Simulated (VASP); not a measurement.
Here is the system:

```
HgI2
1.0
    2.27612    -3.76349     0.00000
    2.27612     3.76349     0.00000
    0.00000     0.00000    13.57025
Hg I
2 4
Direct
  0.34214   0.65786   0.99686
  0.65786   0.34214   0.49686
  0.08629   0.91371   0.85899
  0.91371   0.08629   0.35899
  0.60269   0.39731   0.13235
  0.39731   0.60269   0.63235
```

The numbers are results of PBE GGA with D3 dispersion (Becke-Johnson damping) with spin-orbit coupling, VASP's PBE PAW potentials (set 64) (plane waves; VASP), not measurements. Run with 400 eV cut-off, 5×5×2 Γ-centred mesh, Gaussian smearing of 0.050 eV, potentials Hg I.

Question: Estimate the energy per atom (σ→0).

Answer: 
```yaml
energy per atom (σ→0): -1.829 eV/atom
```

The absolute energy has meaning only against runs of the same code, potentials and settings.

The structure comes from a measured HgI2 entry (Cmc2_1) of the Crystallography Open Database, whose conditions weren't checked. It was relaxed first.
